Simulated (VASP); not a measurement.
InBiO4:

```xyz
6
Lattice="3.8122 0.0000 0.0000 0.0000 3.8122 0.0000 0.0000 0.0000 5.4713" Properties=species:S:1:pos:R:3 pbc="T T T"
In    1.9061    1.9061    2.7357
Bi    0.0000    0.0000    0.0000
O     1.9061    0.0000    4.0153
O     0.0000    1.9061    1.4561
O     1.9061    0.0000    1.4561
O     0.0000    1.9061    4.0153
```

The cell was built by a generator and needn't be a form met in nature.

```yaml
Program: VASP 6.6.1
Task: relaxation of cell and atoms
Functional: PBE
Potentials_or_basis: VASP PAW PBE potentials, release 64 (In_d, Bi_d, O)
Cutoff: 520 eV
k_mesh: 4 × 4 × 3
Occupations: gaussian, width 0.15 eV
Spin: no spin polarisation
```

At the start: pressure -4.8 GPa; volume 13.25 Å³/atom.

Task: How do energy, volume and symmetry change on relaxing?

Result: Over 9 steps the energy falls by 72.7 meV/atom and the volume is 12.57 Å³/atom (-5.1 %); space group P4/mmm (No. 123, to 0.05 Å).

Step by step:
| step | energy change (eV) | largest force (eV/Å) | pressure (GPa) | volume (Å³) |
| --- | --- | --- | --- | --- |
| 1 | 0.0000 | 1.2796 | -4.77 | 79.51 |
| 2 | -0.3559 | 0.8219 | 0.21 | 75.05 |
| 3 | -0.3885 | 0.3471 | 4.39 | 73.16 |
| 4 | -0.3903 | 0.4468 | 3.60 | 73.50 |
| 5 | -0.4271 | 0.2353 | -0.68 | 75.64 |
| 6 | -0.4330 | 0.0667 | 0.02 | 75.05 |
| 7 | -0.4329 | 0.0361 | 0.33 | 74.99 |
| 8 | -0.4330 | 0.0541 | 0.57 | 75.02 |
| 9 | -0.4363 | 0.0568 | -0.46 | 75.45 |

Final structure:
```
CELL_PARAMETERS angstrom
3.75669 0.00000 0.00000
0.00000 3.75669 0.00000
0.00000 0.00000 5.34594
ATOMIC_POSITIONS crystal
In 0.50000 0.50000 0.50000
Bi 0.00000 0.00000 0.00000
O 0.50000 0.00000 0.75378
O 0.00000 0.50000 0.24622
O 0.50000 0.00000 0.24622
O 0.00000 0.50000 0.75378
```

Caveat: the k mesh is coarse (spacing up to 0.41 Å⁻¹), so the values aren't converged.

The PBE cell relaxation behind this (6 atoms in its input) took 54 s (wall time) on one MPI rank of Intel Xeon Platinum 8488C (Sapphire Rapids). Launch command: `mpirun -np 1 vasp_std > vasp.out`. The host was shared with other jobs, which can slow a run.
